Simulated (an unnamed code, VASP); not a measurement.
## NbTe2 in two plane-wave programs

Wanted: the spread between two codes on one cell, functional and k mesh. The cell is taken from a series of runs on this material, whose earlier steps may have relaxed, scaled, displaced or heated it; both programs get it as it stands.

Calculated with the unnamed code; plane waves, with VASP 6.6.1 beside it; PBEsol.

## (1) Starting point

The cell holds 3 atoms: 1 Nb and 2 Te. Its edges and angles: a = 3.582 Å, b = 3.582 Å, c = 30.424 Å, α = 90.0°, β = 90.0°, γ = 120.0°. Vacuum lies along c.

## (2) the unnamed code: zone-centre phonons, PBEsol

The unnamed code runs on its default PAW (the set named soft_2) files.

Second derivatives magnify differences that forces hide, and they need a tight electronic threshold.

The input, input.yaml:

```yaml
crystal:
  lattice:
    - [3.5815075528, 0.0, 0.0]
    - [-1.7907537764, 3.1016765246, 0.0]
    - [0.0, 0.0, 30.424]
  atoms:
    - { symbol: Nb, position: [0.0, 0.0, 0.328687878] }
    - { symbol: Te, position: [0.3333333333, 0.6666666667, 0.3899027598] }
    - { symbol: Te, position: [0.6666666667, 0.3333333333, 0.2674729962] }
  periodic: [true, true, false]
kpoints:
  mp_grid: { grid: [18, 18, 1] }
hamiltonian:
  xc: pbesol
scf:
  occupations: { method: methfessel_paxton, width: 0.15 }
output:
  eigenvalues: true
phonons:
  method: dfpt
```

Command:

```
dft run input.yaml --threads 8 --pin off --max-ram 14336MiB --backend cpu --events-out ev --progress --plain --runs-dir out
```

Numbers of over 12 decimals in the logs are rounded to 6 here.

Output:

```text
Warning: crystal.symmetry: narrowed to the stabiliser of the run's FFT grids — unitary ops 12 → 6. A phonons.method: dfpt run fills in the rows of the dynamical matrix that it does not solve by its symmetry operations, which is exact only for operations that map its FFT grids onto themselves: filled in by any other, the frequencies could depend on the order in which like atoms are typed, or, by more than the grids' own error, on where the crystal sits among the grids' points. Excluded: 6 operations. The run can therefore solve more perturbations, solve them on more k-points, or both, and cost more. [rest of the remark cut]
Engine: dft, aarch64-unknown-linux-gnu
Pseudopotentials: kind: paw
Pseudopotential: Nb, paw, valence charge 13, recommended cutoff 420 eV (normal), Nb.paw
Pseudopotential: Te, paw, valence charge 16, recommended cutoff 420 eV (normal), Te.paw
Functional definition: PBEsol
  exchange = pbesol_x
  correlation = pbesol_c
Crystal: 3 atoms, lattice volume = 337.970 Å³
Basis set: ecut = 420 eV, 6467 PW (Γ), exchange–correlation on 48×48×432 points (8 copies of the dense FFT grid, shifted against one another)
Bands: 27, of which v1, the nominal top of the filled ones, is band 23 counted from 1 (22 counted from 0)
Symmetry: 12 space group operations
k-points: 91 of 324 (irreducible under 2 space group operations, time reversal used)
Non-local potential: Nb, projectors of the file, l = 0: 3, l = 1: 2, l = 2: 2, l = 3: 1
Non-local potential: Te, projectors of the file, l = 0: 2, l = 1: 2, l = 2: 2, l = 3: 2
PAW form: soft (Blöchl's): semilocal exchange-correlation on the pseudo side does not see the compensation charge
PAW frozen core: Nb, regenerated for the run's functional, and the local potential with it (the file was generated under x = pbe(κ = 0.804, μ = 0.219515), c = pbe(β = 0.066725))
PAW frozen core: Te, regenerated for the run's functional, and the local potential with it (the file was generated under x = pbe(κ = 0.804, μ = 0.219515), c = pbe(β = 0.066725))
PAW one-centre angular grid: Nb, 590 points (default); XC on 64 Gauss nodes
PAW one-centre angular grid: Te, 590 points (default); XC on 64 Gauss nodes
Initial density: superposition of atomic densities (neutral atoms: chi_scale 0, normalization atom), corrected by the library's trained network
Initial wavefunctions: pseudopotential atomic-orbital guess
Functional: x = pbesol(κ = 0.804, μ = 0.123457), c = pbesol(β = 0.046)
SCF iter   1: F=—  HF=-18299.680140 eV  |F-HF|=—  |Δ(HF+E_count)|=         —  Δρ=1.92e-3  dr2=1.43e-2  ethr=1.77e-3  ⟨swp⟩=12.6  Hψ=17040  notcnv=0
preconditioner: auto → LDOS  [metal: Δε(μ)=0.061 eV  Ē_g=6.876 eV  σ=0.150 eV  W_gap=0.33  n_scr=18 (ndim 8)  ℏωp=8.3 eV  f_vac=0.742  D(μ)=2.37/eV (n_scr^D=10)  β→1.0]
SCF iter   2: F=—  HF=-18299.679622 eV  |F-HF|=—  |Δ(HF+E_count)|=   5.19e-4  S|Δr|=    0.00e0  Δρ=8.24e-4  dr2=3.44e-3  ethr=3.17e-5  ⟨swp⟩=3.0  Hψ=5941  notcnv=0
SCF iter   3: F=—  HF=-18299.679183 eV  |F-HF|=—  |Δ(HF+E_count)|=   4.38e-4  S|Δr|=    0.00e0  Δρ=2.07e-4  dr2=1.90e-4  ethr=7.65e-6  ⟨swp⟩=3.0  Hψ=5411  notcnv=0  defer=1
SCF iter   4: F=—  HF=-18299.679184 eV  |F-HF|=—  |Δ(HF+E_count)|=   8.38e-7  S|Δr|=    0.00e0  Δρ=8.84e-5  dr2=3.96e-5  ethr=4.23e-7  ⟨swp⟩=4.0  Hψ=5794  notcnv=0  defer=1
SCF iter   5: F=—  HF=-18299.679176 eV  |F-HF|=—  |Δ(HF+E_count)|=   7.81e-6  S|Δr|=    0.00e0  Δρ=1.92e-5  dr2=1.79e-6  ethr=8.80e-8  ⟨swp⟩=3.2  Hψ=5569  notcnv=0  defer=1
SCF iter   6: F=—  HF=-18299.679262 eV  |F-HF|=—  |Δ(HF+E_count)|=   8.53e-5  S|Δr|=    0.00e0  Δρ=5.50e-6  dr2=3.07e-7  ethr=3.98e-9  ⟨swp⟩=3.2  Hψ=5383  notcnv=0
SCF iter   7: F=—  HF=-18299.679262 eV  |F-HF|=—  |Δ(HF+E_count)|=   6.38e-9  S|Δr|=    0.00e0  Δρ=1.28e-6  dr2=6.85e-9  ethr=6.82e-10  ⟨swp⟩=3.2  Hψ=4723  notcnv=0
SCF iter   8: F=—  HF=-18299.679262 eV  |F-HF|=—  |Δ(HF+E_count)|=   4.99e-8  S|Δr|=    0.00e0  Δρ=2.28e-7  dr2=2.73e-10  ethr=1.52e-11  ⟨swp⟩=3.3  Hψ=5492  notcnv=0
SCF iter   9: F=—  HF=-18299.679262 eV  |F-HF|=—  |Δ(HF+E_count)|=   3.28e-9  S|Δr|=    0.00e0  Δρ=3.92e-8  dr2=1.04e-11  ethr=1.00e-12  ⟨swp⟩=3.2  Hψ=4922  notcnv=0
SCF iter  10: F=-18299.679262 eV  HF=-18299.679262 eV  |F-HF|=7.64e-11  |Δ(HF+E_count)|=  4.69e-10  S|Δr|=    0.00e0  Δρ=6.42e-9  dr2=7.12e-14  ethr=1.00e-12  ⟨swp⟩=14.5  Hψ=17922  notcnv=0
SCF 1 converged in 10 iterations: F = -18299.679262 eV  dr2 = 7.12e-14
  greatest PAW one-centre occupation: 0.998 electrons in one spin orbital (limit 2), on the Te atom at site 2 (counted from 0), in its partial waves of l = 2
DFPT response loops at Γ: preconditioner auto → none (partly filled bands, converged f_vac=0.741); β = 0.50; Broyden in place of MSR1
SCF converged after 10 iterations
Stability not checked: this state was not tested for a lower state beside it, because cold or Methfessel-Paxton smearing, or corrected tetrahedra, fill the levels in a way that the test cannot read (fill_not_monotonic; see scf.lower_state_search)
Free energy (F): -18299.679262 eV
Harris-Foulkes:  -18299.679262 eV  (|F-HF|=7.64e-11)
Internal energy: -18299.678552 eV  (E = F + TS)
E sigma→0 (E₀):  -18299.679084 eV
Entropy (-TS):   -0.000710 eV (-0.237 meV/atom)
Fermi energy:    -4.655978 eV
--- Per-component energies (eV) ---
  E_band       = -1317.341262
  E_kinetic    = 756.874034
  E_local      = -97154.922133  (includes V_loc(G=0)·N_el)
  E_nonlocal   = -493.506556
  E_hartree    = 48432.714683
  E_xc         = -421.471747
  E_vxc        = -421.164658  (∫ρ·V_xc dr)
  E_paw        = -12187.855805  (= ΣΔE_a)
  E_vpaw       = -870.050935  (= ΣTr[D̂ρ^β])
  E_aug_tail   = -0.000387  (compensation charges beyond the density's cutoff)
  E_ewald      = 42767.551019
  E_core_change = 0.938339  (= ΣΔE_core)
  E_smearing   = -0.000710  (= −TS)
  E_closure    = 0.000000  (closes the sum)
  Σ components = -18299.679262   (vs F -18299.679262, Δ=0.00e0)
--- Band table (eV; the first three rows and the last of 91) ---
  k-point 0: bands = [... 19 lower, -6.4842, -4.9745, -4.4221, -4.4221, -3.1941, -3.1941, -0.6120, -0.6120]
  k-point 1: bands = [... 19 lower, -6.3284, -4.9998, -4.5764, -4.5379, -3.2923, -3.1074, -0.9178, -0.6745]
  k-point 2: bands = [... 19 lower, -6.1710, -5.3008, -4.8191, -4.7847, -3.4289, -2.9492, -1.4836, -0.8125]
  k-point 90: bands = [... 19 lower, -7.5474, -7.4704, -6.7562, -4.0316, -3.6400, -2.4759, -2.3137, -0.6501]
--- Phonons (Γ-DFPT): 6 representative perturbations + reference, on 91 of 324 k-points (Σ response iterations 30) ---
  ASR residual: 1.255e-4 → 0.000e0 eV/Å²; symmetrization residual: 6.205e-5 eV/Å²
  The last average, over the group as it would stand without the narrowing to the FFT grids, took up to 1.588e-6 eV/Å² of the zone centre's force constants
  ASR residual per site (eV/Å²): 1.26e-4 5.77e-5 5.45e-5
  Γ frequencies (cm⁻¹): 0.00 0.00 0.00 104.91 104.91 155.47 166.67 166.67 281.43
  non-analytic LO–TO correction: not included (Born effective charges unavailable; polar crystals: no LO–TO splitting at Γ)
```

Run time: 75 s. Hardware: 8 threads of Arm Neoverse V2, shared host; peak memory 2.9 GiB.

(Part 1 of 2 ends here.)

[Lines on the potential files, build, host, timing and source positions are cut from VASP's logs without a mark.]

[Logs are printed without paths, hosts, clocks, repeated set-up lines and the standing remarks that a program may print on its own settings, such as how far it seeks lower states.]

[Hosts, paths, dates, database ids (printed as entryN), source tags and the programs' standing remarks are cut or masked in the printed files.]

[VASP runs that did not converge can be left out without a line of their own.]
